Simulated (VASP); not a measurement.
## SiCF2: single point with PBE+D3(BJ)

SiCF2, a slab with vacuum:

```
CELL_PARAMETERS angstrom
3.15338 0.00000 0.00000
-1.57669 2.73091 0.00000
0.00000 0.00000 32.00000
ATOMIC_POSITIONS crystal
C 0.33333 0.66667 0.50749
Si 0.66667 0.33333 0.48967
F 0.33333 0.66667 0.55230
F 0.66667 0.33333 0.43961
```

The cell was built by a generator and needn't be a form met in nature.

| Item | Value |
| --- | --- |
| Program | VASP 6.6.1 |
| Task | single point |
| Functional | PBE |
| Dispersion | D3(BJ) |
| Potentials or basis | VASP PAW PBE potentials, release 64 (C, Si, F) |
| Cutoff | 520 eV |
| k mesh | 12 × 12 × 1 |
| Occupations | gaussian, width 0.02 eV |
| Spin | no spin polarisation |
| Dipole correction | yes |
| Further INCAR settings | ALGO = Normal; EDIFF = 1e-07; NBANDS = 19 |

```
Largest force              : 0.285 eV/Å
Band gap on the k mesh     : 1.93 eV, direct
Dispersion energy per atom : -0.092 eV
```

Forces on the atoms (eV/Å):
```
C    0.000  0.000 -0.268
Si   0.000  0.000  0.208
F    0.000  0.000  0.285
F    0.000  0.000 -0.225
```

Levels at points of the mesh, in eV from the valence-band top:
| k point | band 9 | band 10 | band 11 | band 12 | band 13 | band 14 |
| --- | --- | --- | --- | --- | --- | --- |
| (0.00, 0.00, 0.00) | -3.99 | 0.00 | 0.00 | 1.93 | 5.77 | 7.21 |
| (0.50, 0.00, 0.00) | -4.18 | -3.15 | -1.00 | 3.65 | 5.93 | 7.32 |

Run time: 2.1 min on 1 thread of Intel(R) Xeon(R) Platinum 8488C (Sapphire Rapids), with other jobs on the host, peak memory 0.41 GiB.

Expect the measured gap to be larger: semilocal functionals such as PBE lack the derivative discontinuity.
